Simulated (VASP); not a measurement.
OSZICAR of a VASP run on CrO₂ (space group P4_2/mnm):

OSZICAR:
```
       N       E                     dE             d eps       ncg     rms          rms(c)
DAV:   1     0.531366102670E+03    0.53137E+03   -0.24074E+04  1132   0.146E+03
DAV:   2    -0.133697682869E+02   -0.54474E+03   -0.50600E+03  1243   0.463E+02
DAV:   3    -0.650289760947E+02   -0.51659E+02   -0.50922E+02  1249   0.150E+02
DAV:   4    -0.661363842970E+02   -0.11074E+01   -0.10706E+01  1370   0.218E+01
DAV:   5    -0.661601528399E+02   -0.23769E-01   -0.23759E-01  1308   0.317E+00    0.408E+01
DAV:   6    -0.586325677384E+02    0.75276E+01   -0.12815E+02  1254   0.958E+01    0.403E+01
DAV:   7    -0.531722527646E+02    0.54603E+01   -0.86533E+01  1333   0.982E+01    0.186E+01
DAV:   8    -0.510537631741E+02    0.21185E+01   -0.63424E+00  1222   0.217E+01    0.813E+00
DAV:   9    -0.504161358685E+02    0.63763E+00   -0.19775E+00  1426   0.132E+01    0.258E+00
DAV:  10    -0.504429641705E+02   -0.26828E-01   -0.19889E-01  1208   0.341E+00    0.146E+00
DAV:  11    -0.504449725897E+02   -0.20084E-02   -0.38437E-02  1399   0.188E+00    0.702E-01
DAV:  12    -0.504424996513E+02    0.24729E-02   -0.77354E-03  1540   0.805E-01    0.329E-01
DAV:  13    -0.504422385335E+02    0.26112E-03   -0.94149E-04  1333   0.330E-01    0.141E-01
DAV:  14    -0.504422052035E+02    0.33330E-04   -0.76040E-04  1313   0.283E-01    0.669E-02
DAV:  15    -0.504422174928E+02   -0.12289E-04   -0.75114E-05  1394   0.727E-02    0.330E-02
DAV:  16    -0.504422105670E+02    0.69258E-05   -0.17276E-05  1457   0.370E-02    0.119E-02
DAV:  17    -0.504422101658E+02    0.40124E-06   -0.21934E-06   879   0.130E-02
   1 F= -.50442210E+02 E0= -.50412125E+02  d E =-.601710E-01  mag=     4.0000
```

Q: Which electronic solver shows in the log?

A: It is blocked Davidson (ALGO = Normal, or the opening steps of other solvers). The INCAR had ALGO = Normal.

Q: How was spin treated?

A: Collinear spin (ISPIN = 2): the summary line carries one mag value, 4.00 μB in the cell.

Q: Can the final energy be trusted as converged?

A: The calculation finished and met its thresholds. It stopped with EDIFF = 1E-6, NELM = 100 (PBE GGA, plane waves, VASP's PBE PAW potentials (set 64)).   The run has a spin-polarised start. Other spin orders were not tried in this run.

The structure comes from a computed database's CrO2 entry; how it stands against other phases isn't given here. The cell was not relaxed at this level. The k-mesh is coarse (spacing up to 0.53 per Å, 2π included), so the numbers may not be converged in it. The run is one of a series of settings (KPOINTS 3×3×4 Γ-centred mesh against the base run), some of them coarse on purpose.
